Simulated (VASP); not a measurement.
Calculation: PBEsol GGA, VASP's PBE PAW potentials (set 64) (plane waves; VASP).

VASP ran on this input.

### POSCAR
```
ZrSe2
1
    1.8682357727    -3.2358795005    -0.0000000000
    1.8682357727     3.2358795005    -0.0000000000
    0.0000000000     0.0000000000     6.1259565768
Zr Se
1 2
Direct
  0.0000000000   0.0000000000   0.0000000000
  0.3333330000   0.6666670000   0.2586873270
  0.6666670000   0.3333330000   0.7413126730
```

KPOINTS:
```
Automatic mesh
0
Gamma
9 9 5
0 0 0
```

INCAR:
```
! general
SYSTEM   =  ZrSe2
PREC     =  Accurate
ENCUT    =  400
LREAL    =  .FALSE.
LASPH    =  .TRUE.

! electronic loop
EDIFF    =  1E-7
NELM     =  100
ALGO     =  Normal
LMAXMIX  =  4

! smearing
ISMEAR   =  -5

! functional
GGA      =  PS

! ions
ISIF     =  2

! output
LWAVE    =  .FALSE.
LCHARG   =  .TRUE.
LORBIT   =  11
NEDOS    =  601
```

POTCAR, in this order: Zr_sv Se (PBE.64 set). Program: vasp_std.

What VASP printed:

**OSZICAR**
```
       N       E                     dE             d eps       ncg     rms          rms(c)
DAV:   1     0.145722169601E+03    0.14572E+03   -0.10377E+04  1600   0.112E+03
DAV:   2    -0.147466528922E+02   -0.16047E+03   -0.15886E+03  2176   0.278E+02
DAV:   3    -0.222176486698E+02   -0.74710E+01   -0.74603E+01  2776   0.565E+01
DAV:   4    -0.223430050143E+02   -0.12536E+00   -0.12534E+00  2112   0.660E+00
DAV:   5    -0.223466781749E+02   -0.36732E-02   -0.36731E-02  2520   0.759E-01    0.146E+01
DAV:   6    -0.209013267853E+02    0.14454E+01   -0.69004E+00  1896   0.139E+01    0.605E+00
DAV:   7    -0.208185716372E+02    0.82755E-01   -0.50149E-01  2064   0.418E+00    0.270E+00
DAV:   8    -0.208118653200E+02    0.67063E-02   -0.92790E-02  2240   0.188E+00    0.519E-01
DAV:   9    -0.208118173549E+02    0.47965E-04   -0.98503E-03  1952   0.784E-01    0.216E-01
DAV:  10    -0.208119318472E+02   -0.11449E-03   -0.88088E-04  2560   0.239E-01    0.796E-02
DAV:  11    -0.208119091431E+02    0.22704E-04   -0.42890E-05  1928   0.486E-02    0.230E-02
DAV:  12    -0.208119138084E+02   -0.46653E-05   -0.23659E-05  2016   0.325E-02    0.644E-03
DAV:  13    -0.208119139609E+02   -0.15247E-06   -0.65900E-07  2104   0.498E-03    0.258E-03
DAV:  14    -0.208119140753E+02   -0.11437E-06   -0.44480E-07  2096   0.441E-03    0.584E-04
DAV:  15    -0.208119140663E+02    0.89840E-08   -0.47401E-08  1280   0.130E-03
   1 F= -.20811914E+02 E0= -.20811914E+02  d E =0.000000E+00
```

OUTCAR:
```
------------------------ aborting loop because EDIFF is reached ----------------------------------------
  FORCE on cell =-STRESS in cart. coord.  units (eV):
  Direction    XX          YY          ZZ          XY          YZ          ZX
  --------------------------------------------------------------------------------------
  Total       -0.0611577     -0.0611577      0.0393686      0.0000000      0.0000000      0.0000000
  in kB       -1.3229197     -1.3229199      0.8515931      0.0000000      0.0000000      0.0000000
  external PRESSURE =      -0.5980821 kB  Pullay stress =       0.0000000 kB
  volume of cell :       74.07
      direct lattice vectors                 reciprocal lattice vectors
     1.868235773 -3.235879500  0.000000000     0.267632173 -0.154517497  0.000000000
     1.868235773  3.235879500  0.000000000     0.267632173  0.154517497  0.000000000
     0.000000000  0.000000000  6.125956577     0.000000000  0.000000000  0.163239812
  FREE ENERGIE OF THE ION-ELECTRON SYSTEM (eV)
  ---------------------------------------------------
  free  energy   TOTEN  =       -20.8119140663 eV

  energy  without entropy=      -20.8119140663  energy(sigma->0) =      -20.81191407

 total charge

# of ion       s       p       d       tot
------------------------------------------
    1        2.172   6.008   1.495   9.675
    2        1.465   2.389   0.030   3.884
    3        1.465   2.389   0.030   3.884
--------------------------------------------------
tot          5.102  10.786   1.556  17.444
```
(Selected blocks of OUTCAR.)

Without a dispersion term in the relaxation, distances and binding between the weakly bound layers, chains or molecules are unreliable, and so is what depends on them.

The compound is ZrSe2 in the 1T layered structure. It was relaxed first.
